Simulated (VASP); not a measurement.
Computed with PW91 GGA, VASP's PBE PAW potentials (set 64) (plane waves; VASP).

A VASP calculation is set up with these files.

File KPOINTS:
```
kpoints
0
G
 12 12 12
0 0 0
```

**POSCAR**
```
HfC
1.0
  0.0000000000   2.3200000000   2.3200000000
  2.3200000000   0.0000000000   2.3200000000
  2.3200000000   2.3200000000   0.0000000000
Hf C
1 1
Cartesian
  0.0000000000   0.0000000000   0.0000000000
  2.3200000000   2.3200000000   2.3200000000
```

### INCAR
```
ALGO  =  Normal
EDIFF  =  1E-6
EDIFFG  =  -0.01
ENCUT  =  520
GGA  =  91
IBRION  =  2
ISIF  =  3
ISMEAR  =  1
LASPH  =  .TRUE.
LCHARG  =  .FALSE.
LMAXMIX  =  6
LREAL  =  .FALSE.
LWAVE  =  .FALSE.
NELM  =  100
NSW  =  60
PREC  =  Accurate
SIGMA  =  0.1
SYSTEM  =  HfC
```

POTCAR, in this order: Hf_pv C (PBE.64 set). Program: vasp_std.

Output

### OUTCAR
```
 ion  position               nearest neighbor table
   1  0.000  0.000  0.000-   2 2.32   2 2.32   2 2.32   2 2.32   2 2.32   2 2.32
   2  0.500  0.500  0.500-   1 2.32   1 2.32   1 2.32   1 2.32   1 2.32   1 2.32
  LATTYP: Found a face centered cubic cell.
 ALAT       =     4.6400000000
 Subroutine PRICEL returns:
 Original cell was already a primitive cell.
 Subroutine GETGRP returns: Found 48 space group operations
The static configuration has the point symmetry O_h .
The dynamic configuration has the point symmetry O_h .
 Subroutine INISYM returns: Found 48 space group operations
 Subroutine IBZKPT returns following result:
 Found     72 irreducible k-points:

 Following reciprocal coordinates:
            Coordinates               Weight
  0.000000  0.000000  0.000000      1.000000
  0.083333  0.000000  0.000000      8.000000
  0.166667  0.000000  0.000000      8.000000
  0.250000  0.000000  0.000000      8.000000
  0.333333  0.000000  0.000000      8.000000
  0.416667  0.000000  0.000000      8.000000
  0.500000  0.000000  0.000000      4.000000
  0.083333  0.083333  0.000000      6.000000
  0.166667  0.083333  0.000000     24.000000
...
```

OSZICAR:
```
       N       E                     dE             d eps       ncg     rms          rms(c)
DAV:   1     0.235954735900E+02    0.23595E+02   -0.77314E+03  1584   0.121E+03
DAV:   2    -0.226382382556E+02   -0.46234E+02   -0.43384E+02  2160   0.209E+02
DAV:   3    -0.243465199812E+02   -0.17083E+01   -0.16943E+01  2035   0.310E+01
DAV:   4    -0.243606176061E+02   -0.14098E-01   -0.14044E-01  1905   0.311E+00
DAV:   5    -0.243607870712E+02   -0.16947E-03   -0.16942E-03  2135   0.282E-01    0.568E+01
DAV:   6    -0.211178793111E+02    0.32429E+01   -0.21459E+01  1778   0.239E+01    0.407E+01
DAV:   7    -0.210477863678E+02    0.70093E-01   -0.69503E-01  1865   0.636E+00    0.252E+01
DAV:   8    -0.210416213127E+02    0.61651E-02   -0.67459E-02  1755   0.251E+00    0.624E+00
DAV:   9    -0.210344430495E+02    0.71783E-02   -0.34048E-02  1767   0.110E+00    0.187E+00
DAV:  10    -0.210342367667E+02    0.20628E-03   -0.86990E-04  1887   0.260E-01    0.478E-01
DAV:  11    -0.210342202378E+02    0.16529E-04   -0.25279E-04  1771   0.111E-01    0.521E-02
DAV:  12    -0.210342180643E+02    0.21735E-05   -0.77713E-06  1848   0.257E-02    0.751E-02
DAV:  13    -0.210342172046E+02    0.85972E-06   -0.62085E-07   936   0.813E-03
   1 F= -.21034217E+02 E0= -.21034169E+02  d E =-.210342E+02
       N       E                     dE             d eps       ncg     rms          rms(c)
DAV:   1    -0.210492729448E+02   -0.15055E-01   -0.50149E-01  1584   0.686E+00    0.209E+00
DAV:   2    -0.210367931533E+02    0.12480E-01   -0.16441E-02  1596   0.130E+00    0.112E+00
DAV:   3    -0.210320821462E+02    0.47110E-02   -0.14742E-02  1625   0.109E+00    0.703E-01
DAV:   4    -0.210321174931E+02   -0.35347E-04   -0.21236E-04  1968   0.151E-01    0.838E-01
DAV:   5    -0.210320662615E+02    0.51232E-04   -0.86778E-05  1925   0.742E-02    0.126E-01
DAV:   6    -0.210320522081E+02    0.14053E-04   -0.26355E-05  1852   0.319E-02    0.331E-02
DAV:   7    -0.210320520959E+02    0.11220E-06   -0.63952E-07   879   0.809E-03
   2 F= -.21032052E+02 E0= -.21031989E+02  d E =0.216511E-02
       N       E                     dE             d eps       ncg     rms          rms(c)
DAV:   1    -0.210422971634E+02   -0.10245E-01   -0.20252E-01  1584   0.436E+00    0.132E+00
DAV:   2    -0.210371999665E+02    0.50972E-02   -0.65483E-03  1596   0.824E-01    0.708E-01
DAV:   3    -0.210352893355E+02    0.19106E-02   -0.59153E-03  1622   0.694E-01    0.451E-01
DAV:   4    -0.210353014933E+02   -0.12158E-04   -0.84312E-05  1956   0.951E-02    0.525E-01
DAV:   5    -0.210352933124E+02    0.81809E-05   -0.32706E-05  1925   0.456E-02    0.896E-02
DAV:   6    -0.210352889834E+02    0.43289E-05   -0.12261E-05  1823   0.218E-02    0.222E-02
DAV:   7    -0.210352888926E+02    0.90852E-07   -0.30582E-07   825   0.553E-03
   3 F= -.21035289E+02 E0= -.21035236E+02  d E =-.107169E-02
```

**OUTCAR**
```
------------------------ aborting loop because EDIFF is reached ----------------------------------------
  FORCE on cell =-STRESS in cart. coord.  units (eV):
  Direction    XX          YY          ZZ          XY          YZ          ZX
  --------------------------------------------------------------------------------------
  Total        0.0012095      0.0012095      0.0012095     -0.0000000      0.0000000     -0.0000000
  in kB        0.0770110      0.0770110      0.0770110     -0.0000000      0.0000000     -0.0000000
  external PRESSURE =       0.0770110 kB  Pullay stress =       0.0000000 kB
  volume of cell :       25.16
      direct lattice vectors                 reciprocal lattice vectors
     0.000000000  2.325860026  2.325860026    -0.214974244  0.214974244  0.214974244
     2.325860026  0.000000000  2.325860026     0.214974244 -0.214974244  0.214974244
     2.325860026  2.325860026 -0.000000000     0.214974244  0.214974244 -0.214974244
 POSITION                                       TOTAL-FORCE (eV/Angst)
 -----------------------------------------------------------------------------------
      0.00000      0.00000      0.00000         0.000000      0.000000     -0.000000
      2.32586      2.32586      2.32586         0.000000     -0.000000      0.000000
 -----------------------------------------------------------------------------------
    total drift:                                0.000000     -0.000000     -0.000000
  FREE ENERGIE OF THE ION-ELECTRON SYSTEM (eV)
  ---------------------------------------------------
  free  energy   TOTEN  =       -21.0352888926 eV

  energy  without entropy=      -21.0351299484  energy(sigma->0) =      -21.03523591

 reached required accuracy - stopping structural energy minimisation
```
(Selected blocks of OUTCAR.)

### CONTCAR
```
HfC
   1.00000000000000
     0.0000000000000000    2.3258600261379572    2.3258600261379572
     2.3258600261379572    0.0000000000000000    2.3258600261379572
     2.3258600261379572    2.3258600261379572   -0.0000000000000000
  Hf              C
     1     1
Direct
     0.0000000000000000    0.0000000000000000    0.0000000000000000
     0.5000000000000000    0.5000000000000000    0.5000000000000000
```

**OUTCAR**
```
 val. band max:        5.8385655928   @ k =   0.5000   0.5000   0.0000

 cond. band min:       5.9960667057   @ k =   0.4167   0.3333   0.0000


 Fermi energy:         5.9671541151

 k-point     1 :       0.0000    0.0000    0.0000
  band No.  band energies     occupation
      1     -23.5373      2.00000
      2     -23.5373      2.00000
      3     -23.5373      2.00000
      4      -6.3409      2.00000
      5       6.9183     -0.00000
      6       6.9183     -0.00000
      7       6.9183     -0.00000
      8       7.2948     -0.00000
      9       7.2948     -0.00000
     10       7.2948     -0.00000
     11       9.2889      0.00000

 k-point     2 :       0.0833    0.0000    0.0000
  band No.  band energies     occupation
      1     -23.5862      2.00000
      2     -23.5420      2.00000
      3     -23.5420      2.00000
      4      -6.1668      2.00000
      5       5.8355      2.06864
      6       6.1449     -0.03063
      7       6.1449     -0.03063
      8       7.6136     -0.00000
      9       7.6136     -0.00000
     10       7.9540     -0.00000
     11      10.1040      0.00000

 k-point     3 :       0.1667    0.0000    0.0000
  band No.  band energies     occupation
      1     -23.7170      2.00000
      2     -23.5548      2.00000
      3     -23.5548      2.00000
      4      -5.6694      2.00000
      5       4.3774      2.00000
      6       5.0821      2.00000
      7       5.0821      2.00000
      8       8.1513      0.00000
      9       8.1513      0.00000
     10       8.4392      0.00000
     11      11.6795      0.00000

 k-point     4 :       0.2500    0.0000    0.0000
  band No.  band energies     occupation
      1     -23.8902      2.00000
      2     -23.5722      2.00000
      3     -23.5722      2.00000
      4      -4.9172      2.00000
      5       2.9057      2.00000
      6       4.1693      2.00000
      7       4.1693      2.00000
      8       8.9134      0.00000
      9       8.9431      0.00000
...
```

Unless said otherwise, spin-orbit coupling is left out, though it shifts the bands of the heavy elements here.

The compound is HfC in the rock salt structure. This run relaxes it. Symmetry was kept, so distortions that lower it aren't found.
